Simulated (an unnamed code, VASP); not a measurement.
## W (W(310) slab): VASP beside the unnamed code

Aim: how closely do two programs agree when they are given the same cell, functional and k mesh? Of the first pair: The structure shown is the start of the unnamed-code relaxation below; VASP solves that cell, so the two are compared at the walk's first step.

Method: plane waves, with VASP 6.6.1 beside it; PBE, in the unnamed code.

## 1. Starting point

The cell holds 26 atoms: 26 W. Its edges and angles: a = 6.370 Å, b = 5.282 Å, c = 27.086 Å, α = 90.0°, β = 90.0°, γ = 107.5°. It derives from W. Slab of W cut on (3 1 0), 12.1 A thick, 2 x 1 surface cells, both faces free; (so at first; earlier steps may have moved the atoms). Lattice constants are starting values near those of PBE. Vacuum lies along c.

## 2. The unnamed code: relaxation, PBE

The unnamed code runs on its default PAW (the set named soft_2) files.

The two programs are compared at the cell with which this relaxation starts, whose forces are those of its first step.

Contents of input.yaml:

```yaml
crystal:
  lattice:
    - [6.37, 0.0, 0.0]
    - [-1.5925, 5.03593, 0.0]
    - [0.0, 0.0, 27.08623]
  atoms:
    - { symbol: W, position: [0.3, 0.2, 0.27689] }
    - { symbol: W, position: [0.45, 0.8, 0.31408] }
    - { symbol: W, position: [0.1, 0.4, 0.35126] }
    - { symbol: W, position: [0.25, 0.0, 0.38845] }
    - { symbol: W, position: [0.4, 0.6, 0.42563] }
    - { symbol: W, position: [0.05, 0.2, 0.46282] }
    - { symbol: W, position: [0.2, 0.8, 0.5] }
    - { symbol: W, position: [0.35, 0.4, 0.53718] }
    - { symbol: W, position: [0.0, 0.0, 0.57437] }
    - { symbol: W, position: [0.15, 0.6, 0.61155] }
    - { symbol: W, position: [0.3, 0.2, 0.64874] }
    - { symbol: W, position: [0.45, 0.8, 0.68592] }
    - { symbol: W, position: [0.1, 0.4, 0.72311] }
    - { symbol: W, position: [0.8, 0.2, 0.27689] }
    - { symbol: W, position: [0.95, 0.8, 0.31408] }
    - { symbol: W, position: [0.6, 0.4, 0.35126] }
    - { symbol: W, position: [0.75, 0.0, 0.38845] }
    - { symbol: W, position: [0.9, 0.6, 0.42563] }
    - { symbol: W, position: [0.55, 0.2, 0.46282] }
    - { symbol: W, position: [0.7, 0.8, 0.5] }
    - { symbol: W, position: [0.85, 0.4, 0.53718] }
    - { symbol: W, position: [0.5, 0.0, 0.57437] }
    - { symbol: W, position: [0.65, 0.6, 0.61155] }
    - { symbol: W, position: [0.8, 0.2, 0.64874] }
    - { symbol: W, position: [0.95, 0.8, 0.68592] }
    - { symbol: W, position: [0.6, 0.4, 0.72311] }
kpoints:
  mp_grid: { grid: [4, 5, 1] }
hamiltonian:
  xc: pbe
scf:
  occupations: { method: fermi_dirac, width: 0.1 }
output:
  forces: true
relax:
  f_tol: 0.05
  max_steps: 120
```

Command:

```console
$ dft run input.yaml --threads 6 --pin off --max-ram 102400MiB --backend cuda --events-out ev --progress --plain --runs-dir out
```

Numbers of over 12 decimals in the logs are rounded to 6 here.

Log:

```text
Engine: dft, x86_64-unknown-linux-gnu
Pseudopotentials: kind: paw
Pseudopotential: W, paw, valence charge 14, recommended cutoff 420 eV (normal), W.paw
Functional definition: PBE
  parameter kappa = 0.804
  parameter beta = 0.066725
  exchange = pbe_x(kappa = kappa, mu = beta*pi^2/3)
  correlation = pbe_c(beta = beta)
device memory: the entry about to start is reckoned to put 14.4 GiB on a device that reports 78.6 GiB free
GPU FFT provider: cuFFT
GPU libraries: cuBLAS 13.8.2, cuFFT 12.4.0, cuSOLVER 12.3.4
Crystal: 26 atoms, lattice volume = 868.896 Å³
Basis set: ecut = 420 eV, 17023 PW (Γ), exchange–correlation on 90×72×384 points (8 copies of the dense FFT grid, shifted against one another)
Bands: 219, of which v1, the nominal top of the filled ones, is band 182 counted from 1 (181 counted from 0)
Symmetry: 4 space group operations
Space group: C2/m (ITA 12), of the structure as read, at distance tolerance 9.5e-5 Å
k-points: 11 of 20
Non-local potential: W, projectors of the file, l = 0: 3, l = 1: 2, l = 2: 2, l = 3: 1
PAW form: soft (Blöchl's): semilocal exchange-correlation on the pseudo side does not see the compensation charge
PAW one-centre angular grid: W, 590 points (default); XC on 64 Gauss nodes
Initial density: superposition of atomic densities (neutral atoms: chi_scale 0, normalization atom), corrected by the library's trained network
Initial wavefunctions: pseudopotential atomic-orbital guess
GPU buffer pool allocated for 311040 grid points (all kernels)
GPU transforms: local potential and band sums: pruned to the plane-wave sphere, on 45×36×192
Functional: x = pbe(κ = 0.804, μ = 0.219515), c = pbe(β = 0.066725)
SCF iter   1: F=—  HF=-269989.445043 eV  |F-HF|=—  |Δ(HF+E_count)|=         —  Δρ=3.65e-3  dr2=3.15e-1  ethr=1.77e-3  ⟨swp⟩=9.6  Hψ=11828  notcnv=0
preconditioner: auto → LDOS  [metal: Δε(μ)=0.007 eV  Ē_g=4.485 eV  σ=0.100 eV  W_gap=0.02  n_scr=188 (ndim 8)  ℏωp=15.7 eV  f_vac=0.443  D(μ)=19.80/eV (n_scr^D=112)  β→1.0]
SCF iter   2: F=—  HF=-269989.449995 eV  |F-HF|=—  |Δ(HF+E_count)|=   4.95e-3  Δρ=2.11e-3  dr2=1.25e-1  ethr=8.65e-5  ⟨swp⟩=2.5  Hψ=3942  notcnv=0
SCF iter   3: F=—  HF=-269989.439529 eV  |F-HF|=—  |Δ(HF+E_count)|=   1.05e-2  Δρ=5.85e-4  dr2=9.07e-3  ethr=3.43e-5  ⟨swp⟩=2.0  Hψ=3310  notcnv=0
SCF iter   4: F=—  HF=-269989.439281 eV  |F-HF|=—  |Δ(HF+E_count)|=   2.48e-4  Δρ=1.35e-4  dr2=3.33e-4  ethr=2.49e-6  ⟨swp⟩=3.0  Hψ=3620  notcnv=0
iter 5 did not close the SCF: its close was put off for the readings that it lacked (scf_convergence_deferred on its scf_iter line)
SCF iter   5: F=-269989.439330 eV  HF=-269989.439333 eV  |F-HF|=2.43e-6  |Δ(HF+E_count)|=   5.14e-5  Δρ=4.77e-5  dr2=4.02e-5  ethr=9.16e-8  ⟨swp⟩=2.8  Hψ=3602  notcnv=0
SCF iter   6: F=-269989.439349 eV  HF=-269989.439351 eV  |F-HF|=2.64e-6  |Δ(HF+E_count)|=   1.87e-5  Δρ=1.88e-5  dr2=7.52e-6  ethr=1.11e-8  ⟨swp⟩=3.0  Hψ=8717  notcnv=0
SCF 1 converged in 6 iterations: F = -269989.439349 eV  dr2 = 7.52e-6
  greatest PAW one-centre occupation: 1.000 electrons in one spin orbital (limit 2), on the W atom at site 24 (counted from 0), in its partial waves of l = 0
relax step   1: F+E_penalty+E_count = -269989.43934881 eV  Δ(F+E_penalty+E_count) = +0.000e0 eV  max|allowed force component| = 2.235e0 eV/Å  Δτ_max = 0.0000 Å  (6 SCF iters, dr2 threshold 6.25e-5 eV, accepted)
[...]
relax step   2: F+E_penalty+E_count = -269990.47473662 eV  Δ(F+E_penalty+E_count) = -1.035e0 eV  max|allowed force component| = 6.673e-1 eV/Å  Δτ_max = 0.1949 Å  (7 SCF iters, dr2 threshold 1.00e-4 eV, accepted)
[...]
relax step   3: F+E_penalty+E_count = -269990.54918037 eV  Δ(F+E_penalty+E_count) = -7.444e-2 eV  max|allowed force component| = 1.950e-1 eV/Å  Δτ_max = 0.1090 Å  (7 SCF iters, dr2 threshold 2.78e-5 eV, accepted)
[...]
relax step   4: F+E_penalty+E_count = -269990.57359121 eV  Δ(F+E_penalty+E_count) = -2.441e-2 eV  max|allowed force component| = 1.776e-1 eV/Å  Δτ_max = 0.1370 Å  (8 SCF iters, dr2 threshold 3.25e-6 eV, accepted)
[...]
relax step   5: F+E_penalty+E_count = -269990.63244752 eV  Δ(F+E_penalty+E_count) = -5.886e-2 eV  max|allowed force component| = 1.000e-1 eV/Å  Δτ_max = 0.0946 Å  (7 SCF iters, dr2 threshold 2.69e-6 eV, accepted)
[...]
relax step   6: F+E_penalty+E_count = -269990.63536396 eV  Δ(F+E_penalty+E_count) = -2.916e-3 eV  max|allowed force component| = 8.525e-3 eV/Å  Δτ_max = 0.0137 Å  (5 SCF iters, dr2 threshold 3.17e-6 eV, accepted)
[...]
relax step   7: F+E_penalty+E_count = -269990.63536478 eV  Δ(F+E_penalty+E_count) = -8.193e-7 eV  max|allowed force component| = 8.742e-3 eV/Å  Δτ_max = 0.0000 Å  (4 SCF iters, accepted)
SCF converged after 4 iterations
Free energy (F): -269990.635365 eV
Harris-Foulkes:  -269990.635365 eV  (|F-HF|=4.34e-8)
Internal energy: -269990.101041 eV  (E = F + TS)
E sigma→0 (E₀):  -269990.368203 eV
Entropy (-TS):   -0.534324 eV (-20.551 meV/atom)
Fermi energy:    8.631441 eV
--- Per-component energies (eV) ---
  E_band       = -7156.603166
  E_kinetic    = 11663.434423
  E_local      = -475863.316040  (includes V_loc(G=0)·N_el)
  E_nonlocal   = 27.080083
  E_hartree    = 233222.275031
  E_xc         = -6918.262540
  E_vxc        = -6179.234805  (∫ρ·V_xc dr)
  E_paw        = -222625.175809  (= ΣΔE_a)
  E_vpaw       = -3249.053059  (= ΣTr[D̂ρ^β])
  E_aug_tail   = -0.001564  (compensation charges beyond the density's cutoff)
  E_ewald      = 190503.865375
  E_smearing   = -0.534324  (= −TS)
  E_closure    = -0.000000  (closes the sum)
  Σ components = -269990.635365   (vs F -269990.635365, Δ=0.00e0)
--- Forces (eV/Å), atoms counted from 1 ---
  atom   1  W      0.00153497    -0.00036412    -0.00225448
  atom   2  W      0.00361920    -0.00155042     0.00190139
  atom   3  W     -0.00540991    -0.00874207    -0.00379711
  atom   4  W      0.00015406     0.00822667     0.00025195
  atom   5  W      0.00264936     0.00650054     0.00417156
  atom   6  W     -0.00377100    -0.00001465     0.00024771
  atom   7  W      0.00000000    -0.00000000     0.00000000
  atom   8  W      0.00377100     0.00001465    -0.00024771
  atom   9  W     -0.00264936    -0.00650054    -0.00417156
  atom  10  W     -0.00015406    -0.00822667    -0.00025195
  atom  11  W      0.00540991     0.00874207     0.00379711
  atom  12  W     -0.00361920     0.00155042    -0.00190139
  atom  13  W     -0.00153497     0.00036412     0.00225448
  atom  14  W      0.00153497    -0.00036412    -0.00225448
  atom  15  W      0.00361920    -0.00155042     0.00190139
  atom  16  W     -0.00540991    -0.00874207    -0.00379711
  atom  17  W      0.00015406     0.00822667     0.00025195
  atom  18  W      0.00264936     0.00650054     0.00417156
  atom  19  W     -0.00377100    -0.00001465     0.00024771
  atom  20  W      0.00000000    -0.00000000     0.00000000
  atom  21  W      0.00377100     0.00001465    -0.00024771
  atom  22  W     -0.00264936    -0.00650054    -0.00417156
  atom  23  W     -0.00015406    -0.00822667    -0.00025195
  atom  24  W      0.00540991     0.00874207     0.00379711
  atom  25  W     -0.00361920     0.00155042    -0.00190139
  atom  26  W     -0.00153497     0.00036412     0.00225448
  max |Σ_I F_I| component: 1.95e-18 eV/Å
--- Relaxed structure (7 steps of the walk, 7 accepted, 0 SCFs on fresh bases) ---
  F+E_penalty+E_count = -269990.63536478 eV   max|allowed force component| = 8.742e-3 eV/Å
  atoms:
    - { symbol: W, position: [0.296667, 0.186381, 0.284438] }
    - { symbol: W, position: [0.452723, 0.809502, 0.314207] }
    - { symbol: W, position: [0.100565, 0.402152, 0.350623] }
    - { symbol: W, position: [0.249338, -0.002372, 0.389158] }
    - { symbol: W, position: [0.399321, 0.596837, 0.425677] }
    - { symbol: W, position: [0.049660, 0.199046, 0.462881] }
    - { symbol: W, position: [0.200000, 0.800000, 0.500000] }
    - { symbol: W, position: [0.350340, 0.400954, 0.537119] }
    - { symbol: W, position: [0.000678865, 0.00316292, 0.574323] }
    - { symbol: W, position: [0.150662, 0.602372, 0.610842] }
    - { symbol: W, position: [0.299435, 0.197848, 0.649377] }
    - { symbol: W, position: [0.447277, 0.790498, 0.685793] }
    - { symbol: W, position: [0.103333, 0.413619, 0.715562] }
    - { symbol: W, position: [0.796667, 0.186381, 0.284438] }
    - { symbol: W, position: [0.952723, 0.809502, 0.314207] }
    - { symbol: W, position: [0.600565, 0.402152, 0.350623] }
    - { symbol: W, position: [0.749338, -0.002372, 0.389158] }
    - { symbol: W, position: [0.899321, 0.596837, 0.425677] }
    - { symbol: W, position: [0.549660, 0.199046, 0.462881] }
    - { symbol: W, position: [0.7, 0.800000, 0.500000] }
    - { symbol: W, position: [0.850340, 0.400954, 0.537119] }
    - { symbol: W, position: [0.500679, 0.00316292, 0.574323] }
    - { symbol: W, position: [0.650662, 0.602372, 0.610842] }
    - { symbol: W, position: [0.799435, 0.197848, 0.649377] }
    - { symbol: W, position: [0.947277, 0.790498, 0.685793] }
    - { symbol: W, position: [0.603333, 0.413619, 0.715562] }
```

The job ended after 9.9 s (1 × NVIDIA H100 80GB HBM3 with 6 threads of AMD EPYC 7R13 (Zen 3), shared host; peak memory 1.2 GiB).

In the SCF lines HF is the Harris–Foulkes energy and dr2 the Hartree energy of the density residual, in eV; the loop may stop once dr2 is under the threshold and the program's other checks hold. Hψ counts applications of the Hamiltonian.

(Continued in part 2 of 2.)

[Lines on the potential files, build, host, timing and source positions are cut from VASP's logs without a mark.]

[Logs are printed without paths, hosts, clocks, repeated set-up lines and the standing remarks that a program may print on its own settings, such as how far it seeks lower states.]

[Hosts, paths, dates, database ids (printed as entryN), source tags and the programs' standing remarks are cut or masked in the printed files.]

[VASP runs that did not converge can be left out without a line of their own.]
